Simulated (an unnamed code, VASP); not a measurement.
# SiC159 (undercooled, nearly rigid carbon at 4800 K): VASP beside the unnamed code, part 2 of 2

Wanted: the spread between two codes on one cell, functional and k mesh. Of the first pair: The structure shown is the start of the unnamed-code relaxation below; VASP solves that cell, so the two are compared at the walk's first step.

VASP 6.6.1 and the unnamed code.

So far. Step 3 (VASP: single point, PBE, start cell, pair 1): The run ends at a pressure of -7.14 GPa, with forces up to 30 eV/Å.

### Step 4. Comparison

Known differences besides the potentials themselves: the cutoff is 420 eV in the unnamed code and 520 eV in VASP (PREC = Accurate, projectors in real space). Total energies have different zeros and are not compared.

Forces on 7 of the 160 atoms, those with the largest forces and the largest differences (eV/Å; atoms numbered as in POSCAR):

```csv
atom,"unnamed code x, y, z","VASP x, y, z"
C35,"-0.434, 0.417, 0.036","-0.489, 0.412, 0.055"
C77,"-0.386, 0.062, 0.081","-0.388, 0.077, 0.074"
C100,"-0.555, -0.030, -0.044","-0.535, -0.028, -0.019"
C103,"-5.448, 10.627, 25.298","-5.394, 10.499, 25.021"
C129,"-12.937, -4.051, -27.096","-12.775, -4.005, -26.736"
C137,"-0.435, 0.220, 0.101","-0.410, 0.245, 0.103"
Si160,"20.005, -7.461, 1.451","19.773, -7.392, 1.372"
```

The forces differ by 30 meV/Å r.m.s., which is 1.4 % of the r.m.s. force of 2.096 eV/Å (both taken over all components).

### Step 5. The unnamed code: relaxation, PBE

This run makes the geometry at which the two programs are then compared.

The structure compared here is the end of the unnamed-code relaxation.

This is the run of step 2 again, met here at its other cell.

### Step 6. VASP: single point, PBE, relaxed atoms in a fixed cell, pair 2

The same cell, functional, mesh and smearing now go to VASP, with its own data sets.

INCAR

```
SYSTEM = SiC159
PREC = Accurate
ENCUT = 520
EDIFF = 1E-06
NELM = 120
ISMEAR = -1
SIGMA = 0.025
LREAL = Auto
ALGO = Normal
GGA = PE
NBANDS = 432
LORBIT = 11
LWAVE = .FALSE.
LCHARG = .FALSE.
ISIF = 2
LASPH = .TRUE.
GGA_COMPAT = .FALSE.
EFERMI = MIDGAP
```

POSCAR

```
SiC159
1.0
   12.1119000000      0.0000000000      0.0000000000
    0.0000000000     12.1119000000      0.0000000000
    0.0000000000      0.0000000000     12.1119000000
C Si
159 1
Direct
    0.6351000000      0.8986900000      0.4862600000
    0.8567100000      0.6345300000      0.8007800000
[... 5 atom lines left out ...]
    0.4973500000      0.4299200000      0.6865200000
[... 2 atom lines left out ...]
    0.8205200000      0.7502500000      0.8334300000
[... 2 atom lines left out ...]
    0.2477800000      0.0052600000      0.4913900000
[... 5 atom lines left out ...]
    0.3362600000      0.9862600000      0.8288900000
    0.1282900000      0.6046400000      0.5653900000
[... 6 atom lines left out ...]
    0.5454200000      0.9534600000      0.0019600000
[... 4 atom lines left out ...]
    0.2804300000      0.8550600000      0.6815300000
[... 1 atom line left out ...]
    0.4843400000      0.7776700000      0.4907800000
[... 2 atom lines left out ...]
    0.5866000000      0.5246300000      0.5314800000
[... 4 atom lines left out ...]
    0.4250000000      0.4987000000      0.8606100000
    0.2685700000      0.9354800000      0.4167600000
[... 4 atom lines left out ...]
    0.6758200000      0.0051700000      0.5033400000
[... 3 atom lines left out ...]
    0.6154500000      0.6960200000      0.8835500000
[... 2 atom lines left out ...]
    0.3611200000      0.7215800000      0.0550000000
[... 7 atom lines left out ...]
    0.7823200000      0.7633200000      0.5884500000
[... 10 atom lines left out ...]
    0.6222100000      0.5816700000      0.8512000000
[... 1 atom line left out ...]
    0.4914300000      0.7377400000      0.8817400000
[... 7 atom lines left out ...]
    0.1933800000      0.9300700000      0.6582500000
[... 1 atom line left out ...]
    0.5637900000      0.5386500000      0.6594200000
    0.6148800000      0.0641800000      0.8178200000
[... 4 atom lines left out ...]
    0.7224900000      0.8354900000      0.9929900000
[... 6 atom lines left out ...]
    0.3592700000      0.8721200000      0.7665900000
[... 2 atom lines left out ...]
    0.4567100000      0.7908000000      0.7821600000
[... 5 atom lines left out ...]
    0.3174700000      0.0972800000      0.7777700000
    0.7753600000      0.5940100000      0.7091100000
    0.4849700000      0.9227000000      0.3350600000
[... 9 atom lines left out ...]
    0.4241900000      0.4059200000      0.7778900000
[... 1 atom line left out ...]
    0.8209700000      0.6404300000      0.5984400000
[... 1 atom line left out ...]
    0.2088400000      0.6819900000      0.5857100000
[... 2 atom lines left out ...]
    0.3548400000      0.5763500000      0.9095600000
    0.4010000000      0.7374600000      0.5569900000
[... 1 atom line left out ...]
    0.4036100000      0.6838300000      0.9533200000
[... 4 atom lines left out ...]
    0.6046400000      0.6085300000      0.4566800000
    0.2880300000      0.7559900000      0.6011900000
    0.5922900000      0.7156900000      0.5185000000
[... 3 atom lines left out ...]
    0.5226700000      0.8738000000      0.4308000000
    0.8362400000      0.8458000000      0.6576900000
[... 1 atom line left out ...]
    0.6842200000      0.7955200000      0.5281900000
[... 2 atom lines left out ...]
    0.5960100000      0.0403700000      0.9254800000
[... 4 atom lines left out ...]
    0.5397600000      0.5101300000      0.9083900000
    0.3039000000      0.9919300000      0.9435900000
[... 3 atom lines left out ...]
    0.7148100000      0.7672500000      0.8933200000
    0.6676800000      0.5634700000      0.7379000000
    0.5069500000      0.6915700000      0.6569000000
```

KPOINTS

```
Automatic mesh
0
Gamma
1 1 1
0 0 0
```

The projector-augmented-wave data sets are C and Si (PBE family, release 64).

The run is started by

```sh
> export OMP_NUM_THREADS=3
> mpirun -np 1 vasp_gam
```

Numbers of over 12 decimals in the logs are rounded to 6 here.

Log:

```text
[... set-up lines as in an earlier step ...]
 entering main loop
       N       E                     dE             d eps       ncg     rms          rms(c)
DAV:   1     0.457256804846E+04    0.45726E+04   -0.35777E+05   864   0.143E+03
DAV:   2    -0.919935532455E+03   -0.54925E+04   -0.51960E+04  1096   0.328E+02
DAV:   3    -0.138402128853E+04   -0.46409E+03   -0.44922E+03  1040   0.951E+01
DAV:   4    -0.140009546295E+04   -0.16074E+02   -0.15917E+02  1088   0.187E+01
[...]
DAV:  19    -0.132189671251E+04    0.12227E-04   -0.17503E-05   912   0.721E-03    0.527E-03
DAV:  20    -0.132189670911E+04    0.34009E-05   -0.34209E-06   808   0.310E-03    0.301E-03
DAV:  21    -0.132189670850E+04    0.60547E-06   -0.90863E-07   600   0.176E-03
   1 F= -.13218967E+04 E0= -.13218798E+04  d E =-.338478E-01
```

From OUTCAR (step 6):

```text
  FREE ENERGIE OF THE ION-ELECTRON SYSTEM (eV)
  ---------------------------------------------------
  free  energy   TOTEN  =     -1321.8967085012 eV

  energy  without entropy=    -1321.8628606703  energy(sigma->0) =    -1321.87978459
```

The run ends at a pressure of -9.79 GPa, with forces up to 0.076 eV/Å.

### Step 7. Differences

Both answers:

```csv
quantity,unnamed code,VASP,difference
gap on the k mesh (eV),0.116,0.116,0.000
```

The largest component of a force difference here is 73 meV/Å. A gap on the mesh is an upper bound, since the band edges may lie between its points.

### Step 8. Results

- r.m.s. force difference (single point, PBE, start cell, pair 1): 1.4 % of the r.m.s. force
- r.m.s. force difference (single point, PBE, relaxed atoms in a fixed cell, pair 2): 16 meV/Å

What this shows: The r.m.s. force difference is 16 meV/Å (single point, PBE, relaxed atoms in a fixed cell, pair 2), beyond the 12 meV/Å picked in this series as the mark of a large difference. What causes the difference of the single point, PBE, relaxed atoms in a fixed cell, pair 2 pair stays open here. How closely two codes agree says nothing of how well the functional describes the real material.

[Lines on the potential files, build, host, timing and source positions are cut from VASP's logs without a mark.]

[Logs are printed without paths, hosts, clocks, repeated set-up lines and the standing remarks that a program may print on its own settings, such as how far it seeks lower states.]

[Hosts, paths, dates, database ids (printed as entryN), source tags and the programs' standing remarks are cut or masked in the printed files.]

[VASP runs that did not converge can be left out without a line of their own.]
